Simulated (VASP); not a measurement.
Computed with LDA (Ceperley-Alder, Perdew-Zunger), VASP's LDA PAW potentials (set 64) (plane waves; VASP).

The input files of a VASP run:

**INCAR**
```
ALGO  =  Normal
EDIFF  =  1E-7
ENCUT  =  530
IBRION  =  6
ISIF  =  3
ISMEAR  =  1
LASPH  =  .TRUE.
LCHARG  =  .FALSE.
LMAXMIX  =  6
LREAL  =  .FALSE.
LWAVE  =  .FALSE.
NELM  =  100
NFREE  =  2
NSW  =  1
POTIM  =  0.015
PREC  =  Accurate
SIGMA  =  0.1
SYSTEM  =  HgSe
```

POSCAR:
```
HgSe
1
    0.0000000000     3.0400000000     3.0400000000
    3.0400000000     0.0000000000     3.0400000000
    3.0400000000     3.0400000000     0.0000000000
Hg Se
1 1
Direct
  0.0000000000   0.0000000000   0.0000000000
  0.2500000000   0.2500000000   0.2500000000
```

**KPOINTS**
```
Automatic
0
gamma
 9 9 9
```

POTCAR, in this order: Hg Se (LDA.64 set). Program: vasp_std.

What will the output report for the number of irreducible k-points (NKPTS), number of bands (NBANDS), largest plane-wave count, number of space-group operations, FFT grid (NGX, NGY, NGZ)?

```
Quantity                                      Result
--------------------------------------  ------------
number of irreducible k-points (NKPTS)            35
number of bands (NBANDS)                          13
largest plane-wave count                        1580
number of space-group operations                  24
FFT grid (NGX, NGY, NGZ)                32 × 32 × 32
```

The compound is HgSe in the zinc blende structure. The cell was not relaxed at this level.
